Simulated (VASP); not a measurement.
Write the native input for VASP 6.6.1 that does the following.

```yaml
Task: relaxation of the atoms
Functional: PBE
Dispersion: D3(BJ)
Potentials_or_basis: VASP PAW PBE potentials, release 64 (Mg, Cl)
Cutoff: 520 eV
k_mesh: 9 × 9 × 1
Occupations: gaussian, width 0.02 eV
Spin: no spin polarisation
Dipole_correction: yes
Further_INCAR_settings: ALGO = Normal; EDIFF = 1e-06; IBRION = 2; EDIFFG = -0.01; NSW = 60
```

The structure of MgCl2 lies in POSCAR:

```
MgCl2
1.0
    3.6563120191      0.0000000000      0.0000000000
   -1.8281560095      3.1664590927      0.0000000000
    0.0000000000      0.0000000000     32.0000000000
Mg Cl
1 2
Direct
    0.0000000000      0.0000000000      0.5000000000
    0.3333333333      0.6666666667      0.5481238116
    0.3333333333      0.6666666667      0.4518761884
```

The cell was built by a generator and needn't be a form met in nature.

The cell isn't the ideal one: biaxial strain +0.040, atoms relaxed.

One way to write it, as run:

INCAR

```
PREC = Accurate
ENCUT = 520
EDIFF = 1E-6
ISMEAR = 0
SIGMA = 0.02
LREAL = False
LASPH = True
NELM = 100
ALGO = Normal
ISIF = 2
LWAVE = False
LCHARG = False
LDIPOL = True
IDIPOL = 3
DIPOL = 0.5 0.5 0.500
GGA = PE
IVDW = 12
IBRION = 2
NSW = 60
EDIFFG = -0.01
```

KPOINTS

```
regular mesh
0
Gamma
  9 9 1
```

Potentials or basis: VASP PAW PBE potentials, release 64 (Mg, Cl).

Launch:

```sh
$ cat potpaw_PBE.64/Mg/POTCAR potpaw_PBE.64/Cl/POTCAR > POTCAR
$ mpirun -np 1 vasp_std > vasp.out
```

It gave:

```
Energy gained by relaxing    : 1.0 meV/atom
Ionic steps                  : 3
Largest force after relaxing : 0.003 eV/Å
Band gap on the k mesh       : 4.42 eV, indirect (least direct gap 4.62 eV)
Dispersion energy per atom   : -0.160 eV
```

Run time: 86 s on 1 thread of AMD EPYC 9R45 (Zen 5), with other jobs on the host, peak memory 0.46 GiB.
